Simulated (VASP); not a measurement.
# 1 units of ZrO2 (111) on Pb(111) in VASP

Aim: model 1 units of ZrO2 (111) on Pb(111) by a slab and find how far its highest filled level lies below the vacuum.

Method: PBE with D3(BJ); plane waves and PAW (Pb, O, Zr_sv), in VASP 6.6.1.

## (1) The structure

The cell holds 7 atoms: 4 Pb, 2 O and 1 Zr. Cell: a = 3.585 Å, b = 3.585 Å, c = 29.655 Å, α = 90.0°, β = 90.0°, γ = 120.0°. Vacuum lies along c.

## (2) Relaxing the slab

All atoms relax at the fixed cell.

The input, INCAR:

```
SYSTEM = ZrPb4O2
PREC = Normal
ENCUT = 400
EDIFF = 1E-05
NELM = 120
ISMEAR = -1
SIGMA = 0.1
LREAL = .FALSE.
ALGO = Fast
GGA = PE
IVDW = 12
NBANDS = 27
LASPH = .TRUE.
LORBIT = 11
LWAVE = .FALSE.
LCHARG = .FALSE.
KPAR = 2
IBRION = 2
NSW = 40
ISIF = 2
EDIFFG = -0.03
POTIM = 0.4
MAXMIX = 40
IDIPOL = 3
LDIPOL = .TRUE.
DIPOL = 0.5 0.5 0.542
```

The input, POSCAR:

```
ZrPb4O2
1.0
    3.5850313800      0.0000000000      0.0000000000
   -1.7925156900      3.1047282500      0.0000000000
    0.0000000000      0.0000000000     29.6553051752
Pb O Zr
4 2 1
Direct
    0.0000000000      0.0000000000      0.3034870134
    0.6666666700      0.3333333300      0.3980279642
    0.3333333300      0.6666666700      0.4925689150
    0.0000000000      0.0000000000      0.5871098658
    0.3333333333      0.6666666667      0.6471598296
    0.6666666633      0.3333333367      0.6965129866
    0.9999999933      0.0000000067      0.6718364081
```

The input, KPOINTS:

```
Automatic mesh
0
Gamma
12 12 1
0 0 0
```

Potentials, in the order of the species: Pb, O and Zr_sv (PBE family, release 64).

The run is started by

```bash
$ mpirun -np 2 vasp_std
```

What it wrote:

```text
[banner, memory and clock lines left out]
running    2 mpi-ranks, on    1 nodes
 distrk:  each k-point on    1 cores,    2 groups
 distr:  one band on    1 cores,    1 groups

 POSCAR found type information on POSCAR PbO Zr
 POSCAR found :  3 types and       7 ions
 LDA part: xc-table for (Slater+PW92), standard interpolation
 POSCAR, INCAR and KPOINTS ok, starting setup
 FFT: planning ... GRIDC
 FFT: planning ... GRID_SOFT
 FFT: planning ... GRID
 WAVECAR not read
 entering main loop
       N       E                     dE             d eps       ncg     rms          rms(c)
DAV:   1     0.302011112262E+03    0.30201E+03   -0.14477E+04  1194   0.947E+02
DAV:   2     0.177840897572E+01   -0.30023E+03   -0.29121E+03  1383   0.239E+02
DAV:   3    -0.432901993617E+02   -0.45069E+02   -0.44534E+02  1446   0.938E+01
DAV:   4    -0.460892483443E+02   -0.27990E+01   -0.27877E+01  1580   0.198E+01
DAV:   5    -0.461842026654E+02   -0.94954E-01   -0.94921E-01  1561   0.353E+00    0.251E+01
RMM:   6    -0.457970934097E+02    0.38711E+00   -0.30520E+01  1183   0.212E+01    0.188E+01
RMM:   7    -0.943916554038E+02   -0.48595E+02   -0.41193E+01  1311   0.173E+01    0.188E+01
RMM:   8    -0.409770055847E+02    0.53415E+02   -0.60924E+00  1078   0.968E+00    0.886E+00
RMM:   9    -0.402828979585E+02    0.69411E+00   -0.67114E+00  1333   0.808E+00    0.415E+00
RMM:  10    -0.397338637831E+02    0.54903E+00   -0.87090E-01  1475   0.341E+00    0.276E+00
RMM:  11    -0.394541662800E+02    0.27970E+00   -0.28787E-01  1497   0.199E+00    0.174E+00
RMM:  12    -0.393872317023E+02    0.66935E-01   -0.26168E-01  1533   0.162E+00    0.107E+00
RMM:  13    -0.393784688233E+02    0.87629E-02   -0.10758E-01  1607   0.107E+00    0.572E-01
RMM:  14    -0.393769127232E+02    0.15561E-02   -0.33759E-02  1638   0.709E-01    0.243E-01
RMM:  15    -0.393766681151E+02    0.24461E-03   -0.16670E-02  1647   0.454E-01    0.109E-01
RMM:  16    -0.393769475877E+02   -0.27947E-03   -0.49252E-03  1660   0.273E-01    0.870E-02
RMM:  17    -0.393769265787E+02    0.21009E-04   -0.19863E-03  1643   0.179E-01    0.387E-02
RMM:  18    -0.393772599542E+02   -0.33338E-03   -0.94941E-04  1616   0.119E-01    0.295E-02
RMM:  19    -0.393776023929E+02   -0.34244E-03   -0.43694E-04  1523   0.881E-02    0.152E-02
RMM:  20    -0.393777947508E+02   -0.19236E-03   -0.23136E-04  1466   0.597E-02    0.876E-03
RMM:  21    -0.393780007671E+02   -0.20602E-03   -0.12221E-04  1374   0.467E-02    0.817E-03
RMM:  22    -0.393780711068E+02   -0.70340E-04   -0.43749E-05  1136   0.325E-02    0.829E-03
RMM:  23    -0.393781032044E+02   -0.32098E-04   -0.54596E-05  1131   0.303E-02    0.386E-03
RMM:  24    -0.393781163563E+02   -0.13152E-04   -0.11292E-05   772   0.229E-02    0.297E-03
RMM:  25    -0.393781315194E+02   -0.15163E-04   -0.29630E-05   852   0.228E-02    0.366E-03
RMM:  26    -0.393781385239E+02   -0.70045E-05   -0.15291E-05   684   0.186E-02
   1 F= -.41344210E+02 E0= -.41289219E+02  d E =-.413442E+02
 curvature:   0.00 expect dE= 0.000E+00 dE for cont linesearch  0.000E+00
 trial: gam= 0.00000 g(F)=  0.314E+01 g(S)=  0.000E+00 ort = 0.000E+00 (trialstep = 0.100E+01)
 search vector abs. value=  0.314E+01
 bond charge predicted
       N       E                     dE             d eps       ncg     rms          rms(c)
DAV:   1    -0.391746936593E+02    0.20344E+00   -0.26388E+02  1032   0.102E+02    0.453E+00
RMM:   2    -0.404094605338E+02   -0.12348E+01   -0.17309E+01  1217   0.217E+01    0.328E+00
RMM:   3    -0.409308482231E+02   -0.52139E+00   -0.41636E+00  1509   0.856E+00    0.316E+00
RMM:   4    -0.405507368962E+02    0.38011E+00   -0.75267E-01  1351   0.418E+00    0.257E+00
RMM:   5    -0.404969717433E+02    0.53765E-01   -0.39055E-01  1555   0.264E+00    0.144E+00
RMM:   6    -0.404947080092E+02    0.22637E-02   -0.11792E-01  1573   0.147E+00    0.660E-01
RMM:   7    -0.404806926240E+02    0.14015E-01   -0.50057E-02  1610   0.929E-01    0.389E-01
RMM:   8    -0.404796891889E+02    0.10034E-02   -0.45126E-02  1604   0.766E-01    0.316E-01
RMM:   9    -0.404771406755E+02    0.25485E-02   -0.19908E-02  1683   0.505E-01    0.274E-01
RMM:  10    -0.404716028539E+02    0.55378E-02   -0.99420E-03  1641   0.383E-01    0.125E-01
RMM:  11    -0.404705916261E+02    0.10112E-02   -0.60400E-03  1682   0.285E-01    0.876E-02
RMM:  12    -0.404706371707E+02   -0.45545E-04   -0.39355E-03  1644   0.224E-01    0.706E-02
RMM:  13    -0.404710112918E+02   -0.37412E-03   -0.22811E-03  1634   0.178E-01    0.340E-02
RMM:  14    -0.404712165897E+02   -0.20530E-03   -0.14125E-03  1566   0.133E-01    0.212E-02
RMM:  15    -0.404713840269E+02   -0.16744E-03   -0.91523E-04  1515   0.106E-01    0.143E-02
RMM:  16    -0.404715140521E+02   -0.13003E-03   -0.57719E-04  1323   0.815E-02    0.938E-03
RMM:  17    -0.404715740168E+02   -0.59965E-04   -0.36935E-04  1109   0.658E-02    0.784E-03
RMM:  18    -0.404716146840E+02   -0.40667E-04   -0.26379E-04  1262   0.590E-02    0.118E-02
RMM:  19    -0.404716443925E+02   -0.29708E-04   -0.15693E-04   947   0.469E-02    0.556E-03
RMM:  20    -0.404716645530E+02   -0.20161E-04   -0.13304E-04  1173   0.446E-02    0.677E-03
RMM:  21    -0.404716729900E+02   -0.84370E-05   -0.66552E-05   857   0.339E-02
   2 F= -.42415437E+02 E0= -.42364365E+02  d E =-.107123E+01
[... from here on, the cycles between the ionic steps are left out ...]
   3 F= -.42441110E+02 E0= -.42389267E+02  d E =-.109690E+01
   4 F= -.42645817E+02 E0= -.42597558E+02  d E =-.204707E+00
[...]
WARNING in EDDRMM: call to ZHEGV failed, returncode =   6  3     15
   5 F= -.42786882E+02 E0= -.42744722E+02  d E =-.345772E+00
   6 F= -.42787720E+02 E0= -.42746046E+02  d E =-.346610E+00
   7 F= -.42845017E+02 E0= -.42804355E+02  d E =-.572966E-01
   8 F= -.42870626E+02 E0= -.42831030E+02  d E =-.829060E-01
[...]
WARNING in EDDRMM: call to ZHEGV failed, returncode =   6  3     17
   9 F= -.42923428E+02 E0= -.42882147E+02  d E =-.528018E-01
  10 F= -.42972649E+02 E0= -.42928867E+02  d E =-.102022E+00
  11 F= -.42991309E+02 E0= -.42945818E+02  d E =-.186606E-01
  12 F= -.42991636E+02 E0= -.42946370E+02  d E =-.189872E-01
  13 F= -.43006894E+02 E0= -.42961402E+02  d E =-.152580E-01
  14 F= -.43032258E+02 E0= -.42986799E+02  d E =-.406218E-01
  15 F= -.43034039E+02 E0= -.42988830E+02  d E =-.424037E-01
[...]
WARNING in EDDRMM: call to ZHEGV failed, returncode =   6  3     11
  16 F= -.43057038E+02 E0= -.43012434E+02  d E =-.229984E-01
  17 F= -.43073956E+02 E0= -.43030223E+02  d E =-.399170E-01
  18 F= -.43078015E+02 E0= -.43036395E+02  d E =-.439758E-01
  19 F= -.43080747E+02 E0= -.43038307E+02  d E =-.467074E-01
  20 F= -.43080706E+02 E0= -.43038122E+02  d E =0.404624E-04
  21 F= -.43085550E+02 E0= -.43043088E+02  d E =-.480315E-02
  22 F= -.43085547E+02 E0= -.43043071E+02  d E =-.480058E-02
  23 F= -.43082525E+02 E0= -.43040437E+02  d E =0.302228E-02
 trial-energy change:    0.003022  1 .order    0.003067   -0.002833    0.008968
 step:   1.1156(harm=  1.0963)  dis= 0.00602  next Energy=   -43.085894 (dE=-0.347E-03)
 bond charge predicted
       N       E                     dE             d eps       ncg     rms          rms(c)
DAV:   1    -0.412678772009E+02   -0.45733E-03   -0.21505E+00  1047   0.863E+00    0.222E-01
RMM:   2    -0.412692956119E+02   -0.14184E-02   -0.32740E-02  1114   0.108E+00    0.559E-02
RMM:   3    -0.412696956666E+02   -0.40005E-03   -0.43208E-03  1388   0.330E-01    0.263E-02
RMM:   4    -0.412697864233E+02   -0.90757E-04   -0.84127E-04  1552   0.130E-01    0.152E-02
RMM:   5    -0.412698078191E+02   -0.21396E-04   -0.20129E-04  1265   0.601E-02    0.132E-02
RMM:   6    -0.412698138443E+02   -0.60252E-05   -0.98229E-05  1075   0.362E-02
  24 F= -.43085885E+02 E0= -.43043507E+02  d E =-.337230E-03
 curvature:  -1.05 expect dE=-0.393E-04 dE for cont linesearch -0.871E-06
 trial: gam=-0.08166 g(F)=  0.374E-04 g(S)=  0.000E+00 ort = 0.314E-04 (trialstep = 0.388E+01)
 search vector abs. value=  0.402E-04
 reached required accuracy - stopping structural energy minimisation
```

It took 15 min on 2 MPI ranks of Intel Xeon Platinum 8259CL at 2.50GHz (Skylake/Cascade Lake), shared host; peak memory 0.6 GiB.

Lines that name or quote the potential files are left out of all logs, and their timing lines are given in words.

Parts of OUTCAR (step 2):

```text
ion  position               nearest neighbor table
   1  0.000  0.000  0.303-   2 3.48   2 3.48   2 3.48
   2  0.667  0.333  0.398-   1 3.48   3 3.48   3 3.48   1 3.48   1 3.48   3 3.48
   3  0.333  0.667  0.493-   4 3.48   2 3.48   2 3.48   4 3.48   4 3.48   2 3.48
   4  0.000  0.000  0.587-   7 2.51   5 2.73   5 2.73   5 2.73   3 3.48   3 3.48   3 3.48
   5  0.333  0.667  0.647-   7 2.20   7 2.20   7 2.20   4 2.73   4 2.73   4 2.73
   6  0.667  0.333  0.697-   7 2.20   7 2.20   7 2.20
   7  1.000  0.000  0.672-   6 2.20   5 2.20   5 2.20   6 2.20   6 2.20   5 2.20   4 2.51

  LATTYP: Found a hexagonal cell.
 ALAT       =     3.5850313800
 C/A-ratio  =     8.2719792470

 Subroutine GETGRP returns: Found  6 space group operations
 (whereof  6 operations were pure point group operations)

The static configuration has the point symmetry C_3v.

 Found     19 irreducible k-points:

   k-points           NKPTS =     19   k-points in BZ     NKDIM =     19   number of bands    NBANDS=     27

   dimension x,y,z NGX =    18 NGY =   18 NGZ =  150
   dimension x,y,z NGXF=    36 NGYF=   36 NGZF=  300

   ENCUT  =  400.0 eV  29.40 Ry    5.42 a.u.   5.85  5.85 48.36*2*pi/ulx,y,z

   NELECT =      40.0000    total number of electrons

 k-points in reciprocal lattice and weights: Automatic mesh
   0.00000000  0.00000000  0.00000000       0.007
   0.08333333 -0.00000000  0.00000000       0.042
   0.16666667  0.00000000  0.00000000       0.042
   0.25000000  0.00000000  0.00000000       0.042
   0.33333333 -0.00000000  0.00000000       0.042
   0.41666667 -0.00000000  0.00000000       0.042
   0.50000000  0.00000000  0.00000000       0.021
   0.08333333  0.08333333  0.00000000       0.042
   0.16666667  0.08333333  0.00000000       0.083
[...]
0.33333333  0.25000000  0.00000000       0.083
   0.33333333  0.33333333  0.00000000       0.014

 Edisp (eV)   -1.81510

 dipolmoment           0.000000      0.000000      0.034215 electrons x Angstroem

 average (electrostatic) potential at core
       1 -47.1922       2 -47.1305       3 -47.1098       4 -47.1933       5 -75.1379
       6 -75.0576       7 -85.2188

 E-fermi :   0.5019

 k-point     1 :       0.0000    0.0000    0.0000
  band No.  band energies     occupation
    ...
     14      -2.9354      2.00000
     15      -2.2545      2.00000
     16      -2.1748      2.00000
     17      -2.1742      2.00000
     18      -0.4132      1.99979
     19       1.6975      0.00001
     20       1.6975      0.00001
     21       1.8319      0.00000
     22       2.8196      0.00000
     23       4.1048      0.00000
    ...

 k-point     2 :       0.0833   -0.0000    0.0000
  band No.  band energies     occupation
    ...
     14      -2.8733      2.00000
     15      -2.3904      2.00000
     16      -2.2596      2.00000
     17      -2.1429      2.00000
     18      -0.3234      1.99948
     19       1.7793      0.00001
     20       1.8019      0.00000
     21       1.9009      0.00000
     22       2.8258      0.00000
     23       4.1381      0.00000
    ...

 k-point     3 :       0.1667    0.0000    0.0000
  band No.  band energies     occupation
    ...
     14      -2.9536      2.00000
     15      -2.4872      2.00000
     16      -2.4734      2.00000
     17      -1.8950      2.00000
     18      -0.1126      1.99572
     19       1.7656      0.00001
     20       2.0144      0.00000
     21       2.0558      0.00000
     22       2.3781      0.00000
     23       2.7591      0.00000
    ...

 Edisp (eV)   -1.81607

  Total     -11.64983   -11.64983    -1.27797     0.00000     0.00000    -0.00000
  in kB     -56.54719   -56.54719    -6.20314     0.00000     0.00000    -0.00000
  external pressure =      -39.77 kB  Pullay stress =        0.00 kB

  energy-cutoff  :      400.00
  volume of cell :      330.08
      direct lattice vectors                 reciprocal lattice vectors
     3.585031380  0.000000000  0.000000000     0.278937586  0.161044690  0.000000000
    -1.792515690  3.104728250  0.000000000     0.000000000  0.322089381  0.000000000
     0.000000000  0.000000000 29.655305175     0.000000000  0.000000000  0.033720779

 POSITION                                       TOTAL-FORCE (eV/Angst)
 -----------------------------------------------------------------------------------
      0.00000      0.00000      8.58030        -0.000000      0.000000      0.002262
      1.79252      1.03491     11.32875        -0.000000      0.000000     -0.006308
     -0.00000      2.06982     14.19570        -0.000000      0.000000     -0.006630
      0.00000      0.00000     16.88592        -0.000000      0.000000      0.015836
     -0.00000      2.06982     19.70785        -0.000000      0.000000      0.017548
      1.79252      1.03491     21.35557         0.000000      0.000000     -0.005707
      3.58503      0.00000     20.53830         0.000000     -0.000000     -0.017001
 -----------------------------------------------------------------------------------
    total drift:                                0.000060     -0.000071     -0.011711

  FREE ENERGIE OF THE ION-ELECTRON SYSTEM (eV)
  ---------------------------------------------------
  free  energy   TOTEN  =       -43.0858846855 eV

  energy  without entropy=      -43.0011289867  energy(sigma->0) =      -43.04350684

 reached required accuracy - stopping structural energy minimisation

 vacuum level on the upper side and lower side of the slab         4.618         4.073

 total charge
# of ion       s       p       d       tot
------------------------------------------
    1        1.728   1.252   0.049   3.029
    2        1.745   1.302   0.066   3.112
    3        1.742   1.320   0.069   3.131
    4        1.730   1.267   0.055   3.052
    5        1.590   3.439   0.000   5.029
    6        1.586   3.444   0.000   5.030
    7        2.151   6.018   1.229   9.398
--------------------------------------------------
tot         12.271  18.043   1.468  31.782

[... 3 further parts left out ...]
```

The data set Pb keeps the semicore shell frozen, which is cheaper and a little less accurate. The run keeps the 6 symmetry operations of its start, so it cannot find a distortion of lower symmetry.

Step by step (22 of 24):

```csv
step,energy less that of the first step (eV),largest force (eV/Å)
1,0.0000,6.5251
2,-1.0712,2.0540
3,-1.0969,1.8447
4,-1.3016,1.2402
5,-1.4427,0.9291
6,-1.4435,1.0553
8,-1.5264,0.6834
9,-1.5792,0.4463
10,-1.6284,0.5650
11,-1.6471,0.2976
12,-1.6474,0.2396
13,-1.6627,0.2101
14,-1.6880,0.3180
15,-1.6898,0.3576
16,-1.7128,0.2534
17,-1.7297,0.1477
19,-1.7365,0.2455
20,-1.7365,0.2949
21,-1.7413,0.0841
22,-1.7413,0.1062
23,-1.7383,0.2931
24,-1.7417,0.0175
```

The atoms that moved most (Å):

```csv
atom,dx,dy,dz,length
O6,0.000,0.000,0.700,0.700
Zr7,0.000,0.000,0.615,0.615
Pb4,0.000,0.000,-0.525,0.525
O5,0.000,0.000,0.516,0.516
Pb2,0.000,0.000,-0.475,0.475
Pb1,0.000,0.000,-0.420,0.420
Pb3,0.000,0.000,-0.412,0.412
```

Final coordinates:

```
Pb O Zr
1.0
     3.58503    0.00000    0.00000
    -1.79252    3.10473    0.00000
     0.00000    0.00000   29.65531
Pb O Zr
4 2 1
Direct
  0.00000 0.00000 0.28933
  0.66667 0.33333 0.38201
  0.33333 0.66667 0.47869
  0.00000 0.00000 0.56941
  0.33333 0.66667 0.66456
  0.66667 0.33333 0.72013
  0.00000 0.00000 0.69257
```

Numbers from this step:

```yaml
electronic_cycles: 280
electrons: 40
free_energy_toten: -43.09 eV
energy_at_zero_smearing: -43.04 eV
fermi_energy: 0.5019 eV
labelled_metallic_from_the_levels_on_this_mesh: yes
dipole_moment: 0, 0, 0.03422 e·Å
```

The run ended after 24 ionic steps, 1.742 eV below its first step, once the forces on the free atoms met EDIFFG = -0.03.

Only the dipole across the slab is computed (IDIPOL = 3); zeros along the plane are no results.

VASP counts the dipole in electrons times Å, so a positive number points the physical dipole along −c.

[end of part 1 of 4]

[Lines on the potential files, build, host, timing and source positions are cut from VASP's logs without a mark.]

[Logs are printed without paths, hosts, clocks, repeated set-up lines and the standing remarks that a program may print on its own settings, such as how far it seeks lower states.]

[Hosts, paths, dates, database ids (printed as entryN), source tags and the programs' standing remarks are cut or masked in the printed files.]

[In band tables of VASP the shares of atoms and orbitals are scaled to a sum of 1 inside the atoms' spheres.]

[Runs that stopped without an error message from VASP are left out.]
